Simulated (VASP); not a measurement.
# Li (Fm-3m) in VASP: notebook

The runs below take Li through single point, with BLYP.

Program: VASP 6.6.1. These are calculated values, not measurements. Logs are shortened: lines on timing, memory, paths and dates and some standing lists are left out, and cuts for length are marked.

### Step 1. The cell of the first run

The structure is cubic, space group Fm-3m (No. 225). Conventional cell: a = 4.310 Å, b = 4.310 Å, c = 4.310 Å, α = 90.00°, β = 90.00°, γ = 90.00°. Within 4.0 Å of Li (site symmetry m-3m) lie 12 Li at 3.05 Å.

This isn't the form of Li at room conditions, which is bcc.

### Step 2. Single point, BLYP

INCAR

```
SYSTEM = Li
  AGGAC = 1.0
  AGGAX = 1.0
  ALDAC = 0.0
  ALDAX = 1.0
  ALGO = Normal
  EDIFF = 1E-6
  ENCUT = 520
  GGA = B5
  ISIF = 2
  ISMEAR = -1
  LASPH = .TRUE.
  LCHARG = .FALSE.
  LREAL = .FALSE.
  LWAVE = .FALSE.
  NBANDS = 8
  NELM = 60
  PREC = Accurate
  SIGMA = 0.1
```

KPOINTS

```
k-points
0
G
  12 12 12
  0 0 0
```

POSCAR

```
Li
1.0
    0.0000000000      2.1551375396      2.1551375396
    2.1551375396      0.0000000000      2.1551375396
    2.1551375396      2.1551375396      0.0000000000
Li
1
Direct
    0.0000000000      0.0000000000      0.0000000000
```

Potentials or basis: VASP PAW PBE potentials, release 64 (Li_sv).

Launch:

```bash
> cat potpaw_PBE.64/Li_sv/POTCAR > POTCAR
> mpirun -np 1 vasp_std > vasp.out
```

OUTCAR:

```text
SYSTEM = Li
   EDIFF = 1E-6
   ENCUT = 520
   GGA = B5
   ISIF = 2
   ISMEAR = -1
   LASPH = .TRUE.
   LREAL = .FALSE.
   NELM = 60
   PREC = Accurate

 ion  position               nearest neighbor table
   1  0.000  0.000  0.000-

  LATTYP: Found a face centered cubic cell.
 ALAT       =     4.3102750792

  Lattice vectors:

 A1 = (   0.0000000000,   2.1551375396,   2.1551375396)
 A2 = (   2.1551375396,   0.0000000000,   2.1551375396)
 A3 = (   2.1551375396,   2.1551375396,   0.0000000000)

Analysis of symmetry for initial positions (statically):
=====================================================================
 Subroutine PRICEL returns:
 Original cell was already a primitive cell.

 Routine SETGRP: Setting up the symmetry group for a
 face centered cubic supercell.

 Subroutine GETGRP returns: Found 48 space group operations
 (whereof 48 operations were pure point group operations)
 out of a pool of 48 trial point group operations.

The static configuration has the point symmetry O_h .

Analysis of symmetry for dynamics (positions and initial velocities):
=====================================================================
 Subroutine PRICEL returns:
 Original cell was already a primitive cell.

 Routine SETGRP: Setting up the symmetry group for a
 face centered cubic supercell.

 Subroutine GETGRP returns: Found 48 space group operations
 (whereof 48 operations were pure point group operations)
 out of a pool of 48 trial point group operations.

The dynamic configuration has the point symmetry O_h .

 Subroutine INISYM returns: Found 48 space group operations
 (whereof 48 operations are pure point group operations),
 and found     1 'primitive' translations

----------------------------------------------------------------------------------------

                                     Primitive cell

  volume of cell :      20.0196

  direct lattice vectors                    reciprocal lattice vectors
     0.000000000  2.155137540  2.155137540    -0.232003754  0.232003754  0.232003754
     2.155137540  0.000000000  2.155137540     0.232003754 -0.232003754  0.232003754
     2.155137540  2.155137540  0.000000000     0.232003754  0.232003754 -0.232003754

  length of vectors
     3.047824737  3.047824737  3.047824737     0.401842290  0.401842290  0.401842290

  position of ions in fractional coordinates (direct lattice)
     0.000000000  0.000000000  0.000000000

  ion indices of the primitive-cell ions
   primitive index   ion index
                 1           1

----------------------------------------------------------------------------------------

 KPOINTS: k-points

Automatic generation of k-mesh.
 Grid dimensions read from file:
 generate k-points for:   12   12   12

 Generating k-lattice:

  Cartesian coordinates                     Fractional coordinates (reciprocal lattice)
    -0.019333646  0.019333646  0.019333646     0.083333333  0.000000000  0.000000000
     0.019333646 -0.019333646  0.019333646     0.000000000  0.083333333  0.000000000
     0.019333646  0.019333646 -0.019333646     0.000000000  0.000000000  0.083333333

  Length of vectors
     0.033486857  0.033486857  0.033486857

  Shift w.r.t. Gamma in fractional coordinates (k-lattice)
     0.000000000  0.000000000  0.000000000

 Subroutine IBZKPT returns following result:
 ===========================================

 Found     72 irreducible k-points:

 Following reciprocal coordinates:
            Coordinates               Weight
  0.000000  0.000000  0.000000      1.000000
  0.083333  0.000000  0.000000      8.000000
  0.166667  0.000000  0.000000      8.000000
  0.250000  0.000000  0.000000      8.000000
  0.333333  0.000000  0.000000      8.000000
  0.416667  0.000000  0.000000      8.000000
[... 16 lines left out ...]
  0.500000  0.166667  0.000000     24.000000
 -0.416667  0.166667  0.000000     24.000000
 [... further k-points ...]
   k-points           NKPTS =     72   k-points in BZ     NKDIM =     72   number of bands    NBANDS=      8
   number of dos      NEDOS =    301   number of ions     NIONS =      1
   total plane-waves  NPLWV =  13824
   dimension x,y,z NGX =    24 NGY =   24 NGZ =   24
   dimension x,y,z NGXF=    48 NGYF=   48 NGZF=   48
   ions per type =               1
   NGX,Y,Z   is equivalent  to a cutoff of  13.09, 13.09, 13.09 a.u.
   NGXF,Y,Z  is equivalent  to a cutoff of  26.18, 26.18, 26.18 a.u.
 SYSTEM =  Li
   PREC   = accura    normal or accurate (medium, high low for compatibility)
   ISTART =      0    job   : 0-new  1-cont  2-samecut
   ICHARG =      2    charge: 1-file 2-atom 10-const
   ISPIN  =      1    spin polarized calculation?
   LNONCOLLINEAR =      F non collinear calculations
   LSORBIT =      F    spin-orbit coupling
   LASPH  =      T    aspherical Exc in radial PAW
   ENCUT  =  520.0 eV  38.22 Ry    6.18 a.u.   5.67  5.67  5.67*2*pi/ulx,y,z
   NELM   =     60;   NELMIN=  2; NELMDL= -5     # of ELM steps
   EDIFF  = 0.1E-05   stopping-criterion for ELM
   LREAL  =      F    real-space projection
   EDIFFG = 0.1E-04   stopping-criterion for IOM
   NSW    =      0    number of steps for IOM
   IBRION =     -1    ionic relax: 0-MD 1-quasi-New 2-CG
   NFREE  =      0    steps in history (QN), initial steepest desc. (CG)
   ISIF   =      2    stress and relaxation
   ISYM   =      2    0-nonsym 1-usesym 2-fastsym
   POTIM  = 0.5000    time-step for ionic-motion
   TEBEG  =    0.0;   TEEND  =   0.0 temperature during run
   PSTRESS=    0.0 pullay stress
   NELECT =       3.0000    total number of electrons
   NUPDOWN=      -1.0000    fix difference up-down
   EMIN   =  10.00;   EMAX   =-10.00  energy-range for DOS
   EFERMI =   0.00;   METHOD = LEGACY
   ISMEAR =    -1;   SIGMA  =   0.10  broadening in eV -4-tet -1-fermi 0-gaus
   EFERMI_NEDOS =   21; number of points for ismear=-14 and -15
   IALGO  =     38    algorithm
   IMIX   =      4    mixing-type and parameters
     AMIX     =   0.40;   BMIX     =  1.00
     AMIX_MAG =   1.60;   BMIX_MAG =  1.00
  volume/ion in A,a.u.               =      20.02       135.10
  Fermi-wavevector in a.u.,A,eV,Ry     =   0.869555  1.643220 10.287711  0.756125
  Thomas-Fermi vector in A             =   1.988394
   LORBIT       =      0    0 simple, 1 ext, 2 COOP (PROOUT), +10 PAW based schemes
   GGA     = B5    functional components
   LHFCALC =     F    Hartree Fock is set to
   AEXX    =    0.0000 exact exchange contribution
   IVDW    =     0    specifies the selected vdW correction
   LEPSILON=     F    determine dielectric tensor
   LRPA    =     F    only Hartree local field effects (RPA)
 non-spin polarized calculation
  energy-cutoff  :      520.00
  volume of cell :       20.02
 maximum number of plane-waves:       552
   NGX = 11   NGY = 11   NGZ = 11

 number of electron       2.9999994 magnetization

 Free energy of the ion-electron system (eV)
  ---------------------------------------------------
  ext. energy  EPLUGINS =         0.00000000
  ---------------------------------------------------
  free energy    TOTEN  =        -1.57893529 eV

  energy without entropy =       -1.56319144  energy(sigma->0) =       -1.57106336

 E-fermi :   1.0345     XC(G=0):  -6.6784

 val. band max:        0.9884957040   @ k =   0.5000   0.2500   0.0833
 cond. band min:       1.0513526024   @ k =   0.5000   0.0000   0.0000
 fundamental gap:      0.0628568983
 Fermi energy:         1.0344875137

 k-point     1 :       0.0000    0.0000    0.0000
  band No.  band energies     occupation
      1     -46.1306      2.00000
      2      -2.4732      2.00000
      3      15.2666      0.00000
      4      15.2666      0.00000
      5      15.2668      0.00000
      6      19.5214      0.00000
      7      19.5214      0.00000
      8      19.5214      0.00000

 k-point     2 :       0.0833    0.0000    0.0000
  band No.  band energies     occupation
      1     -46.1294      2.00000
      2      -2.3491      2.00000
      3      14.0578      0.00000
      4      15.0170      0.00000
      5      15.0172      0.00000
      6      18.6461      0.00000
      7      19.9764      0.00000
      8      19.9765      0.00000

 k-point     3 :       0.1667    0.0000    0.0000
  band No.  band energies     occupation
      1     -46.1261      2.00000
      2      -1.9774      2.00000
      3      11.6029      0.00000
      4      14.5222      0.00000
      5      14.5224      0.00000
      6      18.7517      0.00000
      7      20.6458      0.00000
      8      20.6459      0.00000

 k-point     4 :       0.2500    0.0000    0.0000
  band No.  band energies     occupation
      1     -46.1216      2.00000
      2      -1.3612      2.00000
      3       9.0767      0.00000
      4      14.0759      0.00000
      5      14.0761      0.00000
      6      19.1373      0.00000
      7      19.9299      0.00000
      8      19.9300      0.00000

 k-point     5 :       0.3333    0.0000    0.0000
  band No.  band energies     occupation
      1     -46.1170      2.00000
      2      -0.5184      2.00000
      3       6.7985      0.00000
      4      13.7785      0.00000
      5      13.7787      0.00000
      6      18.8539      0.00000
      7      18.8540      0.00000
      8      18.9659      0.00000

 k-point     6 :       0.4167    0.0000    0.0000
  band No.  band energies     occupation
      1     -46.1138      2.00000
      2       0.4559      1.99388
      3       4.9423      0.00000
      4      13.6284      0.00000
      5      13.6286      0.00000
      6      18.1111      0.00000
      7      18.1111      0.00000
      8      18.5704      0.00000

 k-point     7 :       0.5000    0.0000    0.0000
  band No.  band energies     occupation
      1     -46.1126      2.00000
      2       1.0514      0.91587
      3       4.0510      0.00000
      4      13.5866      0.00000
      5      13.5868      0.00000
      6      17.8491      0.00000
      7      17.8491      0.00000
      8      18.4153      0.00000

 k-point     8 :       0.0833    0.0833    0.0000
  band No.  band energies     occupation
      1     -46.1290      2.00000
      2      -2.3075      2.00000
      3      14.2985      0.00000
      4      14.2986      0.00000
      5      15.2623      0.00000
      6      17.4340      0.00000
      7      20.7915      0.00000
      8      20.7916      0.00000

 k-point     9 :       0.1667    0.0833    0.0000
  band No.  band energies     occupation
      1     -46.1264      2.00000
      2      -2.0176      2.00000
      3      12.4572      0.00000
      4      13.5823      0.00000
      5      15.1694      0.00000
      6      17.2712      0.00000
      7      19.7664      0.00000
      8      21.5704      0.00000

 k-point    10 :       0.2500    0.0833    0.0000
  band No.  band energies     occupation
      1     -46.1223      2.00000
      2      -1.4804      2.00000
      3       9.9536      0.00000
      4      13.0511      0.00000
      5      14.7607      0.00000
      6      17.3702      0.00000
      7      19.1255      0.00000
      8      21.6939      0.00000
[... 78 lines left out ...]
 k-point    18 :      -0.0833    0.0833    0.0000
  band No.  band energies     occupation
      1     -46.1275      2.00000
      2      -2.1422      2.00000
      3      13.0869      0.00000
      4      13.5521      0.00000
      5      15.3517      0.00000
      6      18.4009      0.00000
      7      19.9698      0.00000
      8      21.2220      0.00000

 k-point    19 :       0.1667    0.1667    0.0000
  band No.  band energies     occupation
      1     -46.1246      2.00000
      2      -1.8083      2.00000
      3      12.7185      0.00000
      4      12.7186      0.00000
      5      15.1071      0.00000
      6      15.4270      0.00000
      7      17.6974      0.00000
      8      23.1636      0.00000

 k-point    20 :       0.2500    0.1667    0.0000
  band No.  band energies     occupation
      1     -46.1212      2.00000
      2      -1.3494      2.00000
      3      10.9138      0.00000
      4      12.0797      0.00000
      5      14.4754      0.00000
      6      15.4294      0.00000
      7      16.8571      0.00000
      8      23.7799      0.00000

 k-point    21 :       0.3333    0.1667    0.0000
  band No.  band energies     occupation
      1     -46.1171      2.00000
      2      -0.6447      2.00000
      3       8.5534      0.00000
      4      11.7151      0.00000
      5      13.3195      0.00000
      6      15.3843      0.00000
      7      17.9537      0.00000
      8      22.9153      0.00000

 k-point    22 :       0.4167    0.1667    0.0000
  band No.  band energies     occupation
      1     -46.1134      2.00000
      2       0.2821      1.99892
      3       6.3913      0.00000
      4      11.6410      0.00000
      5      12.2238      0.00000
      6      15.3452      0.00000
      7      19.7135      0.00000
      8      21.7794      0.00000

 k-point    23 :       0.5000    0.1667    0.0000
  band No.  band energies     occupation
      1     -46.1111      2.00000
      2       1.2889      0.14568
      3       4.6895      0.00000
      4      11.3791      0.00000
      5      11.8580      0.00000
      6      15.4740      0.00000
      7      20.8506      0.00000
      8      21.5432      0.00000

 k-point    24 :      -0.4167    0.1667    0.0000
  band No.  band energies     occupation
      1     -46.1108      2.00000
      2       1.5423      0.01239
      3       4.3108      0.00000
      4      10.8219      0.00000
      5      12.3534      0.00000
      6      15.8210      0.00000
      7      20.2253      0.00000
      8      22.4796      0.00000

 [... further k-points ...]

------------------------ aborting loop because EDIFF is reached ----------------------------------------

  FORCE on cell =-STRESS in cart. coord.  units (eV):
  Direction    XX          YY          ZZ          XY          YZ          ZX
  --------------------------------------------------------------------------------------
  -------------------------------------------------------------------------------------
  Total       -0.0113858     -0.0113858     -0.0113858      0.0000000      0.0000000     -0.0000000
  in kB       -0.9112103     -0.9112103     -0.9112103      0.0000000      0.0000000     -0.0000000
  external PRESSURE =      -0.9112103 kB  Pullay stress =       0.0000000 kB

 VOLUME and BASIS-vectors are now :
 -----------------------------------------------------------------------------
  energy-cutoff  :      520.00
  volume of cell :       20.02
      direct lattice vectors                 reciprocal lattice vectors
     0.000000000  2.155137540  2.155137540    -0.232003754  0.232003754  0.232003754
     2.155137540  0.000000000  2.155137540     0.232003754 -0.232003754  0.232003754
     2.155137540  2.155137540  0.000000000     0.232003754  0.232003754 -0.232003754

 POSITION                                       TOTAL-FORCE (eV/Angst)
 -----------------------------------------------------------------------------------
      0.00000      0.00000      0.00000         0.000000      0.000000      0.000000
 -----------------------------------------------------------------------------------
    total drift:                                0.000000      0.000000     -0.000000

  FREE ENERGIE OF THE ION-ELECTRON SYSTEM (eV)
  ---------------------------------------------------
  free  energy   TOTEN  =        -1.5789352867 eV

  energy  without entropy=       -1.5631914384  energy(sigma->0) =       -1.57106336
```

It took 4.9 s on 1 thread of Intel Xeon Platinum 8488C (Sapphire Rapids), shared host; peak memory 0.13 GiB.

Results:

| Item | Value |
| --- | --- |
| Free energy | -1.5789 eV |
| Band gap on the k mesh | zero (an odd number of electrons rules out a gap without spin polarisation) |

Levels at points of the mesh, in eV from the Fermi level:
| k point | band 1 | band 2 | band 3 | band 4 | band 5 | band 6 | band 7 |
| --- | --- | --- | --- | --- | --- | --- | --- |
| (0.00, 0.00, 0.00) | -47.17 | -3.51 | 14.23 | 14.23 | 14.23 | 18.49 | 18.49 |
| (0.50, 0.00, 0.00) | -47.15 | 0.02 | 3.02 | 12.55 | 12.55 | 16.81 | 16.81 |
| (0.50, 0.50, 0.00) | -47.14 | 1.56 | 4.82 | 8.44 | 8.44 | 10.80 | 15.44 |

Caveat: the cutoff is under 1.25 times the usual one of these potentials, so pressure, stress and relaxed cells hold a basis-set (Pulay) error; the PAW data sets were made with another functional, which shifts forces and pressure a little.

(Continued in part 2 of 2.)
